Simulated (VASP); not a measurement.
Calculation: PBEsol GGA, VASP's PBE PAW potentials (set 64) (plane waves; VASP).

A VASP calculation is set up with these files.

File POSCAR:
```
Ir
1
    2.7208950232    -0.0000000000     0.0000000000
   -1.3604475116     2.3563637795     0.0000000000
    0.0000000000    -0.0000000000     4.4139500840
Ir
2
Direct
  0.3333330000   0.6666670000   0.2500000000
  0.6666670000   0.3333330000   0.7500000000
```

### INCAR
```
SYSTEM = Ir
PREC = Accurate
ENCUT = 400
EDIFF = 1E-7
NELM = 100
ALGO = Normal
LREAL = .FALSE.
LASPH = .TRUE.
ISMEAR = 0
SIGMA = 0.05
GGA = PS
LMAXMIX = 6
LWAVE = .FALSE.
LCHARG = .FALSE.
LORBIT = 11
ICHARG = 11
```

**KPOINTS**
```
k-points along high-symmetry lines
10
Line-mode
Reciprocal
  0.000000   0.000000   0.000000 ! GAMMA
  0.500000   0.000000   0.000000 ! M

  0.500000   0.000000   0.000000 ! M
  0.333333   0.333333   0.000000 ! K

  0.333333   0.333333   0.000000 ! K
  0.000000   0.000000   0.000000 ! GAMMA

  0.000000   0.000000   0.000000 ! GAMMA
  0.000000   0.000000   0.500000 ! A

  0.000000   0.000000   0.500000 ! A
  0.500000   0.000000   0.500000 ! L

  0.500000   0.000000   0.500000 ! L
  0.333333   0.333333   0.500000 ! H

  0.333333   0.333333   0.500000 ! H
  0.000000   0.000000   0.500000 ! A

  0.500000   0.000000   0.500000 ! L
  0.500000   0.000000   0.000000 ! M

  0.333333   0.333333   0.500000 ! H
  0.333333   0.333333   0.000000 ! K
```

POTCAR, in this order: Ir (PBE.64 set). Program: vasp_std. Read from the step before: CHGCAR.

The resulting files:

### OSZICAR
```
       N       E                     dE             d eps       ncg     rms          rms(c)
DAV:   1     0.131653021899E+03    0.13165E+03   -0.74878E+03  2340   0.114E+03
DAV:   2    -0.145258057298E+02   -0.14618E+03   -0.13395E+03  2375   0.345E+02
DAV:   3    -0.193102521431E+02   -0.47844E+01   -0.45185E+01  2802   0.686E+01
DAV:   4    -0.193874547323E+02   -0.77203E-01   -0.76916E-01  2566   0.786E+00
DAV:   5    -0.193892685493E+02   -0.18138E-02   -0.18133E-02  2833   0.121E+00
DAV:   6    -0.193893373875E+02   -0.68838E-04   -0.68838E-04  2786   0.213E-01
DAV:   7    -0.193893395011E+02   -0.21136E-05   -0.21137E-05  2874   0.371E-02
DAV:   8    -0.193893395852E+02   -0.84182E-07   -0.84665E-07  2460   0.653E-03
   1 F= -.19389340E+02 E0= -.19388212E+02  d E =-.225431E-02
```

### OUTCAR
```
 val. band max:       10.4553772634   @ k =   0.1111   0.1111   0.5000

 cond. band min:      10.5061203577   @ k =   0.3333   0.3333   0.2222



 k-point     1 :       0.0000    0.0000    0.0000
  band No.  band energies     occupation
      1      -0.9455      2.00000
      2       2.1268      2.00000
      3       6.3863      2.00000
      4       6.4981      2.00000
      5       6.4981      2.00000
      6       7.1621      2.00000
      7       7.1621      2.00000
      8       7.9695      2.00000
      9       7.9696      2.00000
     10       9.4742      2.00000
     11      10.6387      0.00001
     12      10.6387      0.00001
     13      17.4058      0.00000

 k-point     2 :       0.0556    0.0000    0.0000
  band No.  band energies     occupation
      1      -0.8239      2.00000
      2       2.2361      2.00000
      3       6.1546      2.00000
      4       6.6006      2.00000
      5       6.7031      2.00000
      6       7.0936      2.00000
      7       7.2581      2.00000
      8       7.8305      2.00000
      9       7.8913      2.00000
     10       8.8048      2.00000
     11      10.6851      0.00000
     12      11.4771      0.00000
     13      17.3886      0.00000

 k-point     3 :       0.1111    0.0000    0.0000
  band No.  band energies     occupation
      1      -0.4688      2.00000
      2       2.5428      2.00000
      3       5.8271      2.00000
      4       6.8415      2.00000
      5       6.9039      2.00000
      6       7.0588      2.00000
      7       7.2454      2.00000
      8       7.5414      2.00000
      9       7.6829      2.00000
     10       8.1764      2.00000
     11      10.8019      0.00000
     12      12.7884      0.00000
     13      17.3322      0.00000

 k-point     4 :       0.1667    0.0000    0.0000
  band No.  band energies     occupation
      1       0.0889      2.00000
      2       2.9678      2.00000
      3       5.5064      2.00000
      4       6.3604      2.00000
...
```

The density is held fixed in this step, so its total energy and stress have no physical meaning. This crystal is a metal: the "val. band max" and "cond. band min" are only the highest filled and lowest empty levels at the sampled points, not the edges of a gap, and the occupations come from the points on the path, not from a regular mesh. Unless said otherwise, spin-orbit coupling is left out, though it shifts the bands of the heavy elements here.

The structure was generated: Ir was put into the hcp type (P6_3/mmc), which need not be its known phase. It was relaxed first.
